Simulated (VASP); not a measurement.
All values below come from PBE GGA, VASP's PBE PAW potentials (set 64) (plane waves; VASP).

Input for VASP

**POSCAR**
```
HfSi2
1
    1.8390710000    -7.3586900000     0.0000000000
    1.8390710000     7.3586900000     0.0000000000
    0.0000000000     0.0000000000     3.6799880000
Hf Si
2 4
Direct
  0.8942600000   0.1057400000   0.2500000000
  0.1057400000   0.8942600000   0.7500000000
  0.2502100000   0.7497900000   0.2500000000
  0.7497900000   0.2502100000   0.7500000000
  0.4471700000   0.5528300000   0.7500000000
  0.5528300000   0.4471700000   0.2500000000
```

**KPOINTS**
```
Automatic mesh
0
Gamma
5 5 5
0 0 0
```

INCAR:
```
# general
SYSTEM  = HfSi2
PREC    = Accurate
ENCUT   = 300
LREAL   = .FALSE.
LASPH   = .TRUE.

# electronic loop
EDIFF   = 1E-6
NELM    = 100
ALGO    = Normal
LMAXMIX = 6

# smearing
ISMEAR  = -1
SIGMA   = 0.1

# functional
GGA     = PE

# ions
ISIF    = 2

# output
LWAVE   = .FALSE.
LCHARG  = .FALSE.
```

POTCAR, in this order: Hf_pv Si (PBE.64 set). Program: vasp_std.

What VASP printed:

OSZICAR:
```
       N       E                     dE             d eps       ncg     rms          rms(c)
DAV:   1     0.863566978072E+02    0.86357E+02   -0.13335E+04  1284   0.967E+02
DAV:   2    -0.400236677382E+02   -0.12638E+03   -0.12328E+03  1442   0.232E+02
DAV:   3    -0.462886033532E+02   -0.62649E+01   -0.62064E+01  1542   0.391E+01
DAV:   4    -0.463807244793E+02   -0.92121E-01   -0.91843E-01  1462   0.570E+00
DAV:   5    -0.463823321712E+02   -0.16077E-02   -0.16072E-02  1518   0.647E-01    0.627E+01
DAV:   6    -0.450275970444E+02    0.13547E+01   -0.44497E+00  1356   0.913E+00    0.398E+01
DAV:   7    -0.449641700672E+02    0.63427E-01   -0.13479E+00  1464   0.603E+00    0.391E+00
DAV:   8    -0.449100730666E+02    0.54097E-01   -0.39937E-01  1362   0.285E+00    0.826E-01
DAV:   9    -0.449105356153E+02   -0.46255E-03   -0.14364E-02  1490   0.707E-01    0.576E-01
DAV:  10    -0.449103553862E+02    0.18023E-03   -0.19216E-03  1410   0.167E-01    0.298E-01
DAV:  11    -0.449103461356E+02    0.92506E-05   -0.25672E-04  1484   0.730E-02    0.956E-02
DAV:  12    -0.449103423173E+02    0.38182E-05   -0.12166E-05  1506   0.200E-02    0.166E-02
DAV:  13    -0.449103419374E+02    0.37993E-06   -0.17448E-06  1048   0.771E-03
   1 F= -.44910342E+02 E0= -.44883685E+02  d E =-.533147E-01
```

OUTCAR:
```
------------------------ aborting loop because EDIFF is reached ----------------------------------------
  FORCE on cell =-STRESS in cart. coord.  units (eV):
  Direction    XX          YY          ZZ          XY          YZ          ZX
  --------------------------------------------------------------------------------------
  Total       -0.0766485     -1.1256243     -1.6028501      0.0000000      0.0000000      0.0000000
  in kB       -1.2329305    -18.1062552    -25.7826813      0.0000000      0.0000000      0.0000000
  external PRESSURE =     -15.0406223 kB  Pullay stress =       0.0000000 kB
  volume of cell :       99.60
      direct lattice vectors                 reciprocal lattice vectors
     1.839071000 -7.358690000  0.000000000     0.271876398 -0.067946876  0.000000000
     1.839071000  7.358690000  0.000000000     0.271876398  0.067946876  0.000000000
     0.000000000  0.000000000  3.679988000     0.000000000  0.000000000  0.271740017
  FREE ENERGIE OF THE ION-ELECTRON SYSTEM (eV)
  ---------------------------------------------------
  free  energy   TOTEN  =       -44.9103419374 eV

  energy  without entropy=      -44.8570272581  energy(sigma->0) =      -44.88368460
```
(Selected blocks of OUTCAR.)

**OUTCAR**
```
 val. band max:        8.1458860422   @ k =   0.4000   0.4000   0.0000

 cond. band min:       8.1587852733   @ k =   0.4000   0.4000   0.2000


 Fermi energy:         8.1491339742

 k-point     1 :       0.0000    0.0000    0.0000
  band No.  band energies     occupation
      1     -22.7132      2.00000
      2     -22.6208      2.00000
      3     -22.6076      2.00000
      4     -22.6069      2.00000
      5     -22.5938      2.00000
      6     -22.5684      2.00000
      7      -4.4681      2.00000
      8      -2.5642      2.00000
      9      -0.2792      2.00000
     10       4.4346      2.00000
     11       4.9866      2.00000
     12       5.0728      2.00000
     13       5.3480      2.00000
     14       5.5304      2.00000
     15       5.6049      2.00000
     16       5.6804      2.00000
     17       5.7280      2.00000
     18       8.0187      1.57304
     19       9.3882      0.00001
     20       9.5477      0.00000
     21       9.7879      0.00000
     22      10.1265      0.00000

 k-point     2 :       0.2000    0.0000    0.0000
  band No.  band energies     occupation
      1     -22.7058      2.00000
      2     -22.6642      2.00000
      3     -22.6475      2.00000
      4     -22.6048      2.00000
      5     -22.5896      2.00000
      6     -22.5646      2.00000
      7      -3.9745      2.00000
      8      -2.4305      2.00000
      9       0.3554      2.00000
     10       2.5299      2.00000
     11       3.7541      2.00000
     12       5.0603      2.00000
     13       5.0867      2.00000
     14       5.4730      2.00000
     15       5.6115      2.00000
     16       6.2093      2.00000
     17       6.4848      2.00000
     18       8.2699      0.46028
     19       8.5977      0.02228
     20       9.1139      0.00013
     21       9.3809      0.00001
     22       9.7959      0.00000

 k-point     3 :       0.4000    0.0000    0.0000
  band No.  band energies     occupation
      1     -22.7348      2.00000
...
```

At this cut-off the stress carries a Pulay error, which pulls relaxed volumes low.  Unless said otherwise, spin-orbit coupling is left out, though it shifts the bands of the heavy elements here.

The structure comes from a computed database's HfSi2 entry; how it stands against other phases isn't given here. The cell was not relaxed at this level. The k-mesh is coarse (spacing up to 0.35 per Å, 2π included), so the numbers may not be converged in it. The run is one of a series of settings (KPOINTS 5×5×5 Γ-centred mesh against the base run), some of them coarse on purpose.
